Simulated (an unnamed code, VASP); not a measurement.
# WAu (Au-W stack, (100) layers) in two plane-wave programs, part 2 of 2

Wanted: the spread between two codes on one cell, functional and k mesh. The cell is taken from a series of runs on this material, whose earlier steps may have relaxed, scaled, displaced or heated it; both programs get it as it stands.

VASP 6.6.1 and the unnamed code.

So far: The starting structure; the unnamed code: zone-centre phonons, PBE.

## 3. VASP: zone-centre phonons, PBE

Level of this step: PBE; plane waves and PAW (Au, W) (VASP).

The same cell, functional, mesh and smearing now go to VASP, with its own data sets.

Lines of VASP's logs that name or quote its potential files are left out.

INCAR

```
SYSTEM = WAu
PREC = Accurate
ENCUT = 600
EDIFF = 1E-08
NELM = 120
ISMEAR = 1
SIGMA = 0.2
LREAL = .FALSE.
ALGO = Normal
GGA = PE
NBANDS = 14
LASPH = .TRUE.
LORBIT = 11
LWAVE = .FALSE.
LCHARG = .FALSE.
ISIF = 2
IBRION = 8
GGA_COMPAT = .FALSE.
NELMDL = -8
KPAR = 2
```

POSCAR

```
WAu
1.0
    2.6661806850      0.0000000000      0.0000000000
    0.0000000000      2.6661806850      0.0000000000
    0.0000000000      0.0000000000     27.7813519091
Au W
1 1
Direct
    0.0000000000      0.0000000000      0.1940281826
    0.5000000000      0.5000000000      0.2735761313
```

KPOINTS

```
Automatic mesh
0
Gamma
6 6 1
0 0 0
```

The projector-augmented-wave data sets are Au and W (PBE family, release 64).

The run is started by

```console
$ mpirun -np 2 vasp_std
```

Numbers of over 12 decimals in the logs are rounded to 6 here.

The program printed:

```text
[banner, memory and clock lines left out]
running    2 mpi-ranks, on    1 nodes
 distrk:  each k-point on    1 cores,    2 groups
 distr:  one band on    1 cores,    1 groups

 POSCAR found type information on POSCAR AuW
 POSCAR found :  2 types and       2 ions
 LDA part: xc-table for (Slater+PW92), standard interpolation
 POSCAR, INCAR and KPOINTS ok, starting setup
 FFT: planning ... GRIDC
 FFT: planning ... GRID_SOFT
 FFT: planning ... GRID
 WAVECAR not read
 entering main loop
       N       E                     dE             d eps       ncg     rms          rms(c)
DAV:   1     0.112498888377E+03    0.11250E+03   -0.56323E+03   280   0.941E+02
DAV:   2    -0.601559595057E+01   -0.11851E+03   -0.10947E+03   448   0.172E+02
DAV:   3    -0.145594481787E+02   -0.85439E+01   -0.82561E+01   370   0.537E+01
DAV:   4    -0.146854356492E+02   -0.12599E+00   -0.12554E+00   336   0.771E+00
DAV:   5    -0.146882355330E+02   -0.27999E-02   -0.27990E-02   402   0.101E+00
DAV:   6    -0.146882931474E+02   -0.57614E-04   -0.57614E-04   384   0.136E-01
DAV:   7    -0.146882955483E+02   -0.24009E-05   -0.24009E-05   410   0.223E-02
DAV:   8    -0.146882956132E+02   -0.64859E-07   -0.65022E-07   396   0.308E-03    0.168E+01
DAV:   9    -0.140077535736E+02    0.68054E+00   -0.47945E+00   364   0.233E+01    0.119E+01
DAV:  10    -0.145496279548E+02   -0.54187E+00   -0.64306E+00   370   0.216E+01    0.376E+00
DAV:  11    -0.135860730522E+02    0.96355E+00   -0.33114E+00   376   0.236E+01    0.260E+00
DAV:  12    -0.135505913999E+02    0.35482E-01   -0.26383E-01   370   0.489E+00    0.673E-01
DAV:  13    -0.135354174102E+02    0.15174E-01   -0.49594E-02   342   0.174E+00    0.329E-01
DAV:  14    -0.135350217615E+02    0.39565E-03   -0.82765E-03   354   0.629E-01    0.184E-01
[...]
DAV:  24    -0.135348527865E+02   -0.73567E-05   -0.35872E-07   308   0.159E-03    0.527E-04
DAV:  25    -0.135348537831E+02   -0.99657E-06   -0.14266E-08   286   0.612E-04    0.171E-04
DAV:  26    -0.135348561357E+02   -0.23527E-05   -0.66034E-08   270   0.588E-04    0.226E-04
DAV:  27    -0.135348566433E+02   -0.50760E-06   -0.10639E-08   262   0.268E-04    0.464E-05
DAV:  28    -0.135348569517E+02   -0.30837E-06   -0.72002E-09   238   0.192E-04    0.131E-04
DAV:  29    -0.135348569919E+02   -0.40238E-07   -0.40666E-10   266   0.959E-05    0.113E-05
DAV:  30    -0.135348570296E+02   -0.37643E-07   -0.53348E-10   212   0.610E-05    0.312E-05
DAV:  31    -0.135348570360E+02   -0.64376E-08    0.28523E-11   248   0.334E-05
   1 F= -.13534857E+02 E0= -.13534837E+02  d E =-.588334E-04
 Linear response reoptimize wavefunctions to high precision
DAV:   1    -0.135348570396E+02   -0.36152E-08    0.56308E-11   230   0.179E-05
DAV:   2    -0.135348570396E+02   -0.11823E-10    0.10998E-10   272   0.643E-06
 Linear response DOF=           4
 Linear response progress:
  Degree of freedom:   1/  4
       N       E                     dE             d eps       ncg     rms          rms(c)
RMM:   1    -0.268949123192E+00   -0.26895E+00   -0.22650E-01   790   0.378E+00
RMM:   2    -0.268859403436E+00    0.89720E-04   -0.31192E-03   679   0.447E-01    0.104E-01
RMM:   3    -0.268190062706E+00    0.66934E-03   -0.35616E-04   676   0.123E-01    0.543E-02
RMM:   4    -0.267787560818E+00    0.40250E-03   -0.47003E-04   700   0.126E-01    0.145E-02
RMM:   5    -0.267725792775E+00    0.61768E-04   -0.28789E-05   697   0.338E-02    0.609E-03
RMM:   6    -0.267641145989E+00    0.84647E-04   -0.80836E-06   735   0.113E-02    0.179E-03
RMM:   7    -0.267633933498E+00    0.72125E-05   -0.53963E-06   761   0.378E-03    0.105E-03
RMM:   8    -0.267619517478E+00    0.14416E-04   -0.52426E-06   755   0.269E-03    0.106E-04
RMM:   9    -0.267618176362E+00    0.13411E-05   -0.51507E-06   792   0.132E-03    0.442E-05
RMM:  10    -0.267617755093E+00    0.42127E-06   -0.52202E-06   799   0.106E-03    0.150E-05
RMM:  11    -0.267617708830E+00    0.46263E-07   -0.51713E-06   794   0.103E-03    0.603E-06
RMM:  12    -0.267617759656E+00   -0.50826E-07   -0.52151E-06   807   0.102E-03    0.202E-06
RMM:  13    -0.267617774360E+00   -0.14705E-07   -0.51959E-06   751   0.102E-03    0.535E-07
[...]
RMM:  41    -0.267617777346E+00    0.11050E-09   -0.52316E-06   325   0.102E-03    0.317E-07
RMM:  42    -0.267617777652E+00   -0.30550E-09   -0.51834E-06   352   0.102E-03    0.303E-07
RMM:  43    -0.267617777418E+00    0.23378E-09   -0.51284E-06   329   0.102E-03    0.308E-07
 first order change of Fermi-energy  -0.32417E-03
 force on displaced ion       1 direction 1 :  -1.788   0.000   0.001
 Linear response progress:
  Degree of freedom:   2/  4
       N       E                     dE             d eps       ncg     rms          rms(c)
RMM:   1    -0.355527131959E+00   -0.35553E+00   -0.24268E-01   499   0.393E+00
RMM:   2    -0.355247601142E+00    0.27953E-03   -0.47796E-03   425   0.521E-01    0.197E-01
RMM:   3    -0.355050154346E+00    0.19745E-03   -0.70711E-04   432   0.177E-01    0.156E-01
RMM:   4    -0.355286099086E+00   -0.23594E-03   -0.31764E-04   451   0.104E-01    0.642E-02
RMM:   5    -0.355449026526E+00   -0.16293E-03   -0.18105E-04   467   0.691E-02    0.375E-02
RMM:   6    -0.355380783648E+00    0.68243E-04   -0.63096E-05   455   0.388E-02    0.598E-03
RMM:   7    -0.355313285869E+00    0.67498E-04   -0.16690E-05   467   0.918E-03    0.194E-03
RMM:   8    -0.355293360242E+00    0.19926E-04   -0.15445E-05   472   0.368E-03    0.101E-03
RMM:   9    -0.355273406185E+00    0.19954E-04   -0.15369E-05   485   0.270E-03    0.183E-04
RMM:  10    -0.355272615972E+00    0.79021E-06   -0.15602E-05   489   0.198E-03    0.962E-05
RMM:  11    -0.355272175992E+00    0.43998E-06   -0.15120E-05   492   0.187E-03    0.344E-05
RMM:  12    -0.355272466086E+00   -0.29009E-06   -0.15373E-05   494   0.179E-03    0.382E-05
RMM:  13    -0.355273123558E+00   -0.65747E-06   -0.15089E-05   502   0.179E-03    0.119E-05
RMM:  14    -0.355273153886E+00   -0.30328E-07   -0.15261E-05   504   0.174E-03    0.623E-06
[...]
RMM:  47    -0.355273230191E+00    0.16608E-09   -0.15135E-05   239   0.171E-03    0.227E-07
RMM:  48    -0.355273230432E+00   -0.24183E-09   -0.15485E-05   240   0.171E-03    0.414E-07
RMM:  49    -0.355273229789E+00    0.64288E-09   -0.15217E-05   237   0.171E-03    0.274E-07
RMM:  50    -0.355273230146E+00   -0.35636E-09   -0.15410E-05   238   0.171E-03    0.416E-07
RMM:  51    -0.355273229776E+00    0.37008E-09   -0.15312E-05   236   0.171E-03    0.320E-07
RMM:  52    -0.355273229719E+00    0.56465E-10   -0.15317E-05   239   0.171E-03    0.394E-07
RMM:  53    -0.355273230034E+00   -0.31455E-09   -0.15200E-05   237   0.171E-03    0.325E-07
RMM:  54    -0.355273229736E+00    0.29769E-09   -0.15545E-05   236   0.171E-03    0.345E-07
 first order change of Fermi-energy   0.27608E+00
 force on displaced ion       1 direction 3 :   0.000   0.000  -3.961
 Linear response progress:
  Degree of freedom:   3/  4
       N       E                     dE             d eps       ncg     rms          rms(c)
RMM:   1    -0.111828035600E+00   -0.11183E+00   -0.80340E-02   743   0.166E+00
RMM:   2    -0.111279212258E+00    0.54882E-03   -0.95788E-04   675   0.187E-01    0.137E-01
RMM:   3    -0.110382037322E+00    0.89717E-03   -0.29197E-04   675   0.920E-02    0.788E-02
RMM:   4    -0.109876996662E+00    0.50504E-03   -0.46582E-04   684   0.116E-01    0.143E-02
RMM:   5    -0.109901310143E+00   -0.24313E-04   -0.59547E-06   731   0.141E-02    0.192E-03
RMM:   6    -0.109895774297E+00    0.55358E-05   -0.14631E-06   741   0.351E-03    0.117E-03
RMM:   7    -0.109892461731E+00    0.33126E-05   -0.12334E-06   754   0.168E-03    0.529E-04
RMM:   8    -0.109888641997E+00    0.38197E-05   -0.11769E-06   763   0.903E-04    0.820E-05
RMM:   9    -0.109888643810E+00   -0.18135E-08   -0.11711E-06   768   0.516E-04    0.365E-05
RMM:  10    -0.109888611045E+00    0.32765E-07   -0.11679E-06   767   0.472E-04    0.102E-05
RMM:  11    -0.109888610117E+00    0.92854E-09   -0.11669E-06   786   0.437E-04    0.401E-06
RMM:  12    -0.109888627053E+00   -0.16937E-07   -0.11715E-06   775   0.429E-04    0.917E-07
RMM:  13    -0.109888629467E+00   -0.24140E-08   -0.11552E-06   581   0.424E-04    0.430E-07
RMM:  14    -0.109888629798E+00   -0.33030E-09   -0.11750E-06   474   0.423E-04    0.333E-07
RMM:  15    -0.109888629026E+00    0.77176E-09   -0.11656E-06   501   0.423E-04    0.365E-07
RMM:  16    -0.109888628986E+00    0.39806E-10   -0.11796E-06   446   0.423E-04    0.157E-07
RMM:  17    -0.109888628942E+00    0.43850E-10   -0.11675E-06   434   0.423E-04    0.128E-07
RMM:  18    -0.109888629225E+00   -0.28264E-09   -0.11734E-06   452   0.423E-04    0.389E-07
RMM:  19    -0.109888628972E+00    0.25314E-09   -0.11687E-06   410   0.423E-04    0.889E-08
 first order change of Fermi-energy  -0.26972E-02
 force on displaced ion       2 direction 1 :  -1.804   0.000   0.004
 Linear response progress:
  Degree of freedom:   4/  4
       N       E                     dE             d eps       ncg     rms          rms(c)
RMM:   1    -0.160607640079E+00   -0.16061E+00   -0.79342E-02   464   0.159E+00
RMM:   2    -0.159556909758E+00    0.10507E-02   -0.11193E-03   420   0.200E-01    0.215E-01
RMM:   3    -0.159507698668E+00    0.49211E-04   -0.19548E-04   441   0.863E-02    0.125E-01
RMM:   4    -0.159568381570E+00   -0.60683E-04   -0.80180E-05   450   0.594E-02    0.129E-02
RMM:   5    -0.159493369995E+00    0.75012E-04   -0.18270E-05   463   0.204E-02    0.146E-02
RMM:   6    -0.159507703513E+00   -0.14334E-04   -0.60640E-06   462   0.137E-02    0.296E-03
RMM:   7    -0.159504393453E+00    0.33101E-05   -0.70016E-07   464   0.356E-03    0.149E-03
RMM:   8    -0.159499924528E+00    0.44689E-05   -0.48937E-07   468   0.148E-03    0.323E-04
RMM:   9    -0.159498827757E+00    0.10968E-05   -0.44879E-07   483   0.605E-04    0.118E-04
RMM:  10    -0.159498765449E+00    0.62308E-07   -0.44924E-07   485   0.463E-04    0.504E-05
RMM:  11    -0.159499016624E+00   -0.25118E-06   -0.44697E-07   496   0.404E-04    0.289E-05
RMM:  12    -0.159499404447E+00   -0.38782E-06   -0.44812E-07   500   0.409E-04    0.165E-05
RMM:  13    -0.159499582520E+00   -0.17807E-06   -0.44098E-07   511   0.360E-04    0.918E-06
RMM:  14    -0.159499573121E+00    0.93984E-08   -0.44788E-07   514   0.336E-04    0.451E-06
RMM:  15    -0.159499584079E+00   -0.10958E-07   -0.43988E-07   495   0.315E-04    0.252E-06
RMM:  16    -0.159499585044E+00   -0.96523E-09   -0.44653E-07   475   0.319E-04    0.124E-06
RMM:  17    -0.159499581151E+00    0.38932E-08   -0.44773E-07   429   0.307E-04    0.711E-07
RMM:  18    -0.159499581252E+00   -0.10126E-09   -0.44747E-07   418   0.306E-04    0.401E-07
RMM:  19    -0.159499581437E+00   -0.18500E-09   -0.44483E-07   348   0.305E-04    0.288E-07
RMM:  20    -0.159499581331E+00    0.10659E-09   -0.44846E-07   405   0.305E-04    0.190E-07
RMM:  21    -0.159499581622E+00   -0.29112E-09   -0.43962E-07   326   0.305E-04    0.959E-08
 first order change of Fermi-energy  -0.27624E+00
 force on displaced ion       2 direction 3 :   0.000   0.000  -3.962
 Linear response finished
```

OUTCAR, selected parts (step 3):

```text
ion  position               nearest neighbor table
   1  0.000  0.000  0.194-   2 2.90   2 2.90   2 2.90   2 2.90
   2  0.500  0.500  0.274-   1 2.90   1 2.90   1 2.90   1 2.90

  LATTYP: Found a simple tetragonal cell.
 ALAT       =     2.6661806850
 C/A-ratio  =    10.4199059221

 Subroutine GETGRP returns: Found  8 space group operations
 (whereof  8 operations were pure point group operations)

The static configuration has the point symmetry C_4v.

 Found     10 irreducible k-points:

   k-points           NKPTS =     10   k-points in BZ     NKDIM =     10   number of bands    NBANDS=     14

   dimension x,y,z NGX =    24 NGY =   24 NGZ =  224
   dimension x,y,z NGXF=    48 NGYF=   48 NGZF=  448

   ENCUT  =  600.0 eV  44.10 Ry    6.64 a.u.   5.33  5.33 55.49*2*pi/ulx,y,z

   NELECT =      17.0000    total number of electrons

 k-points in reciprocal lattice and weights: Automatic mesh
   0.00000000  0.00000000  0.00000000       0.028
   0.16666667  0.00000000  0.00000000       0.111
   0.33333333  0.00000000  0.00000000       0.111
   0.50000000  0.00000000  0.00000000       0.056
   0.16666667  0.16666667  0.00000000       0.111
   0.33333333  0.16666667  0.00000000       0.222
   0.50000000  0.16666667  0.00000000       0.111
   0.33333333  0.33333333  0.00000000       0.111
   0.50000000  0.33333333  0.00000000       0.111
   0.50000000  0.50000000  0.00000000       0.028

 average (electrostatic) potential at core
       1 -76.4821       2 -48.3436

  Total       -0.7500815     -0.7500815     -0.3416499      0.0000000     -0.0000000      0.0000000
  in kB       -6.0853629     -6.0853629     -2.7717841      0.0000000     -0.0000000      0.0000000
  external PRESSURE =      -4.9808366 kB  Pullay stress =       0.0000000 kB

  energy-cutoff  :      600.00
  volume of cell :      197.48
      direct lattice vectors                 reciprocal lattice vectors
     2.666180685  0.000000000  0.000000000     0.375068354  0.000000000  0.000000000
     0.000000000  2.666180685  0.000000000     0.000000000  0.375068354  0.000000000
     0.000000000  0.000000000 27.781351909     0.000000000  0.000000000  0.035995369

 POSITION                                       TOTAL-FORCE (eV/Angst)
 -----------------------------------------------------------------------------------
      0.00000      0.00000      5.39037         0.000000      0.000000      0.151777
      1.33309      1.33309      7.60031        -0.000000     -0.000000     -0.151777
 -----------------------------------------------------------------------------------
    total drift:                                0.000000      0.000000     -0.000196

 Eigenvectors and eigenvalues of the dynamical matrix
 ----------------------------------------------------

   1 f  =    3.191067 THz    20.050065 2PiTHz  106.442537 cm-1    13.197187 meV
             X         Y         Z           dx          dy          dz
      0.000000  0.000000  5.390365     0.000000   -0.000000   -0.694774
      1.333090  1.333090  7.600315     0.000000    0.000000    0.719229

   2 f  =    2.148520 THz    13.499550 2PiTHz   71.666919 cm-1     8.885562 meV
             X         Y         Z           dx          dy          dz
      0.000000  0.000000  5.390365     0.693273   -0.000000    0.000000
      1.333090  1.333090  7.600315    -0.720675    0.000000    0.000000

   3 f  =    2.148520 THz    13.499550 2PiTHz   71.666919 cm-1     8.885562 meV
             X         Y         Z           dx          dy          dz
      0.000000  0.000000  5.390365     0.000000   -0.693273   -0.000000
      1.333090  1.333090  7.600315     0.000000    0.720675   -0.000000

   4 f/i=    0.000220 THz     0.001380 2PiTHz    0.007325 cm-1     0.000908 meV
             X         Y         Z           dx          dy          dz
      0.000000  0.000000  5.390365     0.000000   -0.000000    0.719229
      1.333090  1.333090  7.600315     0.000000   -0.000000    0.694774

   5 f/i=    0.004626 THz     0.029063 2PiTHz    0.154293 cm-1     0.019130 meV
             X         Y         Z           dx          dy          dz
      0.000000  0.000000  5.390365    -0.120969    0.710450    0.000000
      1.333090  1.333090  7.600315    -0.116370    0.683437    0.000000

   6 f/i=    0.004626 THz     0.029063 2PiTHz    0.154293 cm-1     0.019130 meV
             X         Y         Z           dx          dy          dz
      0.000000  0.000000  5.390365    -0.710450   -0.120969   -0.000000
      1.333090  1.333090  7.600315    -0.683437   -0.116370   -0.000000

 ELASTIC MODULI CONTR FROM IONIC RELAXATION (kBar)
 Direction    XX          YY          ZZ          XY          YZ          ZX
 --------------------------------------------------------------------------------
 XX        -180.2805   -180.2805   -171.2100      0.0000     -0.0000     -0.0000
 YY        -180.2805   -180.2805   -171.2100      0.0000     -0.0000     -0.0000
 ZZ        -171.2100   -171.2100   -162.5959      0.0000     -0.0000     -0.0000
 XY           0.0000      0.0000      0.0000      0.0000      0.0000      0.0000
 YZ          -0.0000     -0.0000     -0.0000      0.0000    -67.9952      0.0000
 ZX          -0.0000     -0.0000     -0.0000      0.0000      0.0000    -24.5379
 --------------------------------------------------------------------------------
```

The data set W keeps the semicore shell frozen, which is cheaper and a little less accurate.

## 4. Side by side

Known differences besides the potentials themselves: the unnamed code cuts the interaction across the vacuum, VASP repeats the sheet without a dipole correction; VASP's run holds the zone centre alone; the data sets hold 33 valence electrons in the unnamed code (on its default PAW (the set named soft_2) files) and 17 in VASP; the cutoff is 420 eV in the unnamed code and 600 eV in VASP. Total energies have different zeros and are not compared.

Compared:

| quantity | unnamed code | VASP | difference |
| --- | --- | --- | --- |
| optical mode 1 to 2 (cm⁻¹) | 72.5 | 71.7 | +1.12 % |
| optical mode 3 (cm⁻¹) | 107.7 | 106.4 | +1.19 % |

Modes are paired by rising frequency, not by their patterns, so a pair may set unlike modes beside each other; they are those without the splitting of longitudinal modes. Where the cell holds vacuum, a pressure given here is an average over it and none of the material.

## 5. Summary of results

```yaml
r_m_s_difference_of_the_optical_zone_centre_modes_each_program_s_sorted_by_frequency_zone_centre_phonons_pbe: 0.98 cm⁻¹
difference_in_optical_mode_3_zone_centre_phonons_pbe: +1.2 %
```

What this shows: The r.m.s. difference of the optical zone-centre modes, each program's sorted by frequency is 0.98 cm⁻¹ (zone-centre phonons, PBE). The data sets hold unlike numbers of valence electrons (33 in the unnamed code and 17 in VASP), so part of the differences may come from the potentials. Among the rows given in per cent, the largest difference of the zone-centre phonons, PBE pair is in optical mode 3, +1.2 %. Such differences can come from data sets, numerical settings and the points named under the comparisons, not from the functional's error against experiment.

[Lines on the potential files, build, host, timing and source positions are cut from VASP's logs without a mark.]

[Logs are printed without paths, hosts, clocks, repeated set-up lines and the standing remarks that a program may print on its own settings, such as how far it seeks lower states.]

[Hosts, paths, dates, database ids (printed as entryN), source tags and the programs' standing remarks are cut or masked in the printed files.]

[VASP runs that did not converge can be left out without a line of their own.]
